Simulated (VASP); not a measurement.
# SiTe2 (P1) in VASP: single point with r2SCAN

Aim: the single point of SiTe2 with r2SCAN.

All numbers are computed with VASP 6.6.1; they aren't measurements. Logs are shortened: lines on timing, memory, paths and dates and some standing lists are left out, and cuts for length are marked.

**1. The cell of the first run**

The typed cell holds 12 atoms: a = 7.566 Å, b = 7.566 Å, c = 6.759 Å, α = 90.00°, β = 90.00°, γ = 120.00°.

**2. Single point, r2SCAN**

POSCAR

```
SiTe2
1.0
    7.5657182328     -0.0000000001      0.0000000000
   -3.7828591164      6.5521041875      0.0000000000
    0.0000000000      0.0000000000      6.7589748737
Si Te
4 8
Direct
    0.0109270258      0.0042290231     -0.0009866881
    0.0043000129      0.4997763934      0.0052595254
    0.4973424761      0.0044524628      0.0031788844
    0.5068349117      0.5077408577      0.0007342829
    0.1624708839      0.3316990905      0.2278548195
    0.3292220317      0.1637164137      0.7630599457
    0.1687225667      0.8339957430      0.2370677551
    0.3356379385      0.6700017085      0.7589908375
    0.6681287732      0.3345149798      0.2364272733
    0.8326459437      0.1656431230      0.7665659507
    0.6637950523      0.8314976142      0.2372413021
    0.8312949362      0.6640491170      0.7664632724
```

INCAR.step1

```
ALGO = Normal
EDIFF = 1E-4
ENCUT = 520
GGA = PE
ISMEAR = -1
LASPH = True
LCHARG = False
LREAL = False
LWAVE = True
NBANDS = 44
NELM = 80
PREC = Accurate
SIGMA = 0.02
```

INCAR.step2

```
ALGO = Normal
EDIFF = 1E-7
ENCUT = 520
ISIF = 2
ISMEAR = -1
ISTART = 1
LASPH = True
LCHARG = False
LMIXTAU = True
LREAL = False
LWAVE = False
METAGGA = R2SCAN
NBANDS = 44
NELM = 80
PREC = Accurate
SIGMA = 0.02
```

KPOINTS

```
k-points
0
Gamma
  3 3 3
```

Potentials or basis: VASP PAW PBE potentials, release 64 (Si, Te).

The run is started by

```bash
$ cat potpaw_PBE.64/Si/POTCAR potpaw_PBE.64/Te/POTCAR > POTCAR
$ cp INCAR.step1 INCAR
$ mpirun -np 1 vasp_std > vasp.out
$ cp INCAR.step2 INCAR
$ mpirun -np 1 vasp_std > vasp.out
```

OUTCAR:

```text
EDIFF = 1E-7
   ENCUT = 520
   ISIF = 2
   ISMEAR = -1
   ISTART = 1
   LASPH = True
   LREAL = False
   METAGGA = R2SCAN
   NELM = 80
   PREC = Accurate

 ion  position               nearest neighbor table
   1  0.011  0.004  0.999-   6 2.63   5 2.65   7 2.69  10 2.73  12 2.73  11 2.79
   2  0.004  0.500  0.005-   5 2.61   7 2.69   9 2.70  10 2.72   8 2.74  12 2.74
   3  0.497  0.004  0.003-   7 2.67   9 2.68   6 2.69  10 2.72  11 2.73   8 2.74
   4  0.507  0.508  0.001-  12 2.65  11 2.66   9 2.71   8 2.73   5 2.73   6 2.77
   5  0.162  0.332  0.228-   2 2.61   1 2.65   4 2.73
   6  0.329  0.164  0.763-   1 2.63   3 2.69   4 2.77
   7  0.169  0.834  0.237-   3 2.67   1 2.69   2 2.69
   8  0.336  0.670  0.759-   4 2.73   2 2.74   3 2.74
   9  0.668  0.335  0.236-   3 2.68   2 2.70   4 2.71
  10  0.833  0.166  0.767-   3 2.72   2 2.72   1 2.73
  11  0.664  0.831  0.237-   4 2.66   3 2.73   1 2.79
  12  0.831  0.664  0.766-   4 2.65   1 2.73   2 2.74

  LATTYP: Found a hexagonal cell.
 ALAT       =     7.5657182328
 C/A-ratio  =     0.8933685693

  Lattice vectors:

 A1 = (   7.5657182328,  -0.0000000001,   0.0000000000)
 A2 = (  -3.7828591164,   6.5521041875,   0.0000000000)
 A3 = (   0.0000000000,   0.0000000000,   6.7589748737)

Analysis of symmetry for initial positions (statically):
=====================================================================
 Subroutine PRICEL returns:
 Original cell was already a primitive cell.

 Routine SETGRP: Setting up the symmetry group for a
 hexagonal supercell.

 Subroutine GETGRP returns: Found  1 space group operations
 (whereof  1 operations were pure point group operations)
 out of a pool of 24 trial point group operations.

The static configuration has the point symmetry C_1 .

Analysis of symmetry for dynamics (positions and initial velocities):
=====================================================================
 Subroutine PRICEL returns:
 Original cell was already a primitive cell.

 Routine SETGRP: Setting up the symmetry group for a
 hexagonal supercell.

 Subroutine GETGRP returns: Found  1 space group operations
 (whereof  1 operations were pure point group operations)
 out of a pool of 24 trial point group operations.

The dynamic configuration has the point symmetry C_1 .
[... 113 lines left out ...]
   NFREE  =      0    steps in history (QN), initial steepest desc. (CG)
   ISIF   =      2    stress and relaxation
   ISYM   =      2    0-nonsym 1-usesym 2-fastsym
   POTIM  = 0.5000    time-step for ionic-motion
   TEBEG  =    0.0;   TEEND  =   0.0 temperature during run
   PSTRESS=    0.0 pullay stress
   NELECT =      64.0000    total number of electrons
   NUPDOWN=      -1.0000    fix difference up-down
   EMIN   =  10.00;   EMAX   =-10.00  energy-range for DOS
   EFERMI =   0.00;   METHOD = LEGACY
   ISMEAR =    -1;   SIGMA  =   0.02  broadening in eV -4-tet -1-fermi 0-gaus
   EFERMI_NEDOS =   21; number of points for ismear=-14 and -15
   IALGO  =     38    algorithm
   IMIX   =      4    mixing-type and parameters
     AMIX     =   0.40;   BMIX     =  1.00
     AMIX_MAG =   1.60;   BMIX_MAG =  1.00
  volume/ion in A,a.u.               =      27.92       188.42
  Fermi-wavevector in a.u.,A,eV,Ry     =   0.942825  1.781680 12.094466  0.888918
  Thomas-Fermi vector in A             =   2.070472
   LORBIT       =      0    0 simple, 1 ext, 2 COOP (PROOUT), +10 PAW based schemes
   METAGGA = R2SCAN    functional components
   LHFCALC =     F    Hartree Fock is set to
   AEXX    =    0.0000 exact exchange contribution
   IVDW    =     0    specifies the selected vdW correction
   LEPSILON=     F    determine dielectric tensor
   LRPA    =     F    only Hartree local field effects (RPA)
 non-spin polarized calculation
  energy-cutoff  :      520.00
  volume of cell :      335.05
 maximum number of plane-waves:      9066
   NGX = 29   NGY = 29   NGZ = 25

 number of electron      63.9999999 magnetization

 Free energy of the ion-electron system (eV)
  ---------------------------------------------------
  ext. energy  EPLUGINS =         0.00000000
  ---------------------------------------------------
  free energy    TOTEN  =      -237.67170330 eV

  energy without entropy =     -237.65926503  energy(sigma->0) =     -237.66548416

 E-fermi :   6.0646     XC(G=0):  -9.7252

 val. band max:        6.0575308196   @ k =   0.3333   0.0000   0.3333
 cond. band min:       6.0758488778   @ k =   0.0000   0.0000   0.0000
 fundamental gap:      0.0183180582
 Fermi energy:         6.0645747612

 k-point     1 :       0.0000    0.0000    0.0000
  band No.  band energies     occupation
      1      -8.1912      2.00000
      2      -5.9301      2.00000
      3      -5.7101      2.00000
      4      -5.6644      2.00000
      5      -5.5899      2.00000
      6      -5.3225      2.00000
[... 647 lines left out ...]
     43      10.6543      0.00000
     44      10.6798      0.00000

------------------------ aborting loop because EDIFF is reached ----------------------------------------

  FORCE on cell =-STRESS in cart. coord.  units (eV):
  Direction    XX          YY          ZZ          XY          YZ          ZX
  --------------------------------------------------------------------------------------
  -------------------------------------------------------------------------------------
  Total        2.6395199      2.6447445      4.2509099      0.1768280     -0.0542092     -0.0557327
  in kB       12.6218709     12.6468542     20.3273468      0.8455707     -0.2592219     -0.2665073
  external PRESSURE =      15.1986906 kB  Pullay stress =       0.0000000 kB

 VOLUME and BASIS-vectors are now :
 -----------------------------------------------------------------------------
  energy-cutoff  :      520.00
  volume of cell :      335.05
      direct lattice vectors                 reciprocal lattice vectors
     7.565718233 -0.000000000  0.000000000     0.132175158  0.076311363  0.000000000
    -3.782859116  6.552104188  0.000000000     0.000000000  0.152622726  0.000000000
     0.000000000  0.000000000  6.758974874     0.000000000  0.000000000  0.147951430

 POSITION                                       TOTAL-FORCE (eV/Angst)
 -----------------------------------------------------------------------------------
      0.06667      0.02771      6.75231        -0.518835     -0.310391     -0.040272
     -1.85805      3.27459      0.03555        -0.223000      0.070571     -0.460950
      3.74591      0.02917      0.02149         0.335763     -0.154427     -0.188207
      1.91386      3.32677      0.00496        -0.165256     -0.160403     -0.115922
     -0.02556      2.17333      1.54006         0.305985      0.017630      0.636705
      1.87148      1.07269      5.15750         0.148870      0.177792     -0.207857
     -1.87838      5.46443      1.60234        -0.038884      0.032019      0.236730
      0.00482      4.38992      5.13000        -0.050051      0.000504      0.131115
      3.78945      2.19178      1.59801        -0.067282      0.076034      0.236235
      5.67296      1.08531      5.18120         0.016562      0.070054     -0.154905
      1.87665      5.44806      1.60351         0.076623      0.126067      0.110675
      3.77734      4.35092      5.18051         0.179504      0.054549     -0.183346
 -----------------------------------------------------------------------------------
    total drift:                                0.000075      0.000190      0.000184

  FREE ENERGIE OF THE ION-ELECTRON SYSTEM (eV)
  ---------------------------------------------------
  free  energy   TOTEN  =      -237.6717033025 eV

  energy  without entropy=     -237.6592650257  energy(sigma->0) =     -237.66548416
```

OUTCAR.step1:

```text
EDIFF = 1E-4
   ENCUT = 520
   GGA = PE
   ISMEAR = -1
   LASPH = True
   LREAL = False
[... 904 lines left out ...]
      5.67296      1.08531      5.18120        -0.009245      0.037720     -0.338614
      1.87665      5.44806      1.60351         0.068454      0.149655      0.278115
      3.77734      4.35092      5.18051         0.171741      0.065390     -0.383276
 -----------------------------------------------------------------------------------
    total drift:                               -0.000046      0.000145      0.000544

  FREE ENERGIE OF THE ION-ELECTRON SYSTEM (eV)
  ---------------------------------------------------
  free  energy   TOTEN  =       -46.0840601387 eV

  energy  without entropy=      -46.0769292337  energy(sigma->0) =      -46.08049469
```

OSZICAR.step1:

```text
N       E                     dE             d eps       ncg     rms          rms(c)
DAV:   1     0.278592202190E+03    0.27859E+03   -0.23548E+04  1232   0.118E+03
DAV:   2    -0.221271733891E+02   -0.30072E+03   -0.28780E+03  1524   0.178E+02
DAV:   3    -0.456602852232E+02   -0.23533E+02   -0.22825E+02  1440   0.509E+01
DAV:   4    -0.463706250034E+02   -0.71034E+00   -0.70665E+00  1656   0.988E+00
DAV:   5    -0.463930974973E+02   -0.22472E-01   -0.22457E-01  1652   0.185E+00    0.186E+01
DAV:   6    -0.461312856652E+02    0.26181E+00   -0.47234E-01  1440   0.235E+00    0.975E+00
DAV:   7    -0.460845788561E+02    0.46707E-01   -0.25658E-01  1528   0.170E+00    0.212E+00
DAV:   8    -0.460835926229E+02    0.98623E-03   -0.40137E-02  1456   0.735E-01    0.977E-01
DAV:   9    -0.460841278107E+02   -0.53519E-03   -0.33536E-03  1556   0.226E-01    0.243E-01
DAV:  10    -0.460840167817E+02    0.11103E-03   -0.76846E-04  1412   0.105E-01    0.699E-02
DAV:  11    -0.460840601387E+02   -0.43357E-04   -0.20048E-04  1020   0.524E-02
   1 F= -.46084060E+02 E0= -.46080495E+02  d E =-.713091E-02
```

Run time: 24 min. Hardware: 1 thread of Intel Xeon 8259CL, shared host; peak memory 0.51 GiB.

Results:

```
Free energy            : -237.6717 eV
Pressure               : 1.5 GPa
Largest force          : 0.707 eV/Å
Band gap on the k mesh : zero (bands 32 and 33 overlap by 0.60 eV)
```

Forces in eV/Å, atoms in the order of the input:
```
Si  -0.519 -0.310 -0.040
Si  -0.223  0.071 -0.461
Si   0.336 -0.154 -0.188
Si  -0.165 -0.160 -0.116
Te   0.306  0.018  0.637
Te   0.149  0.178 -0.208
Te  -0.039  0.032  0.237
Te  -0.050  0.001  0.131
Te  -0.067  0.076  0.236
Te   0.017  0.070 -0.155
Te   0.077  0.126  0.111
Te   0.180  0.055 -0.183
```

Caveat: the atoms stand as in a frame of molecular dynamics; the PAW data sets were made with another functional, which shifts forces and pressure a little; spin-orbit coupling is left out, which moves the levels of the heavy elements.
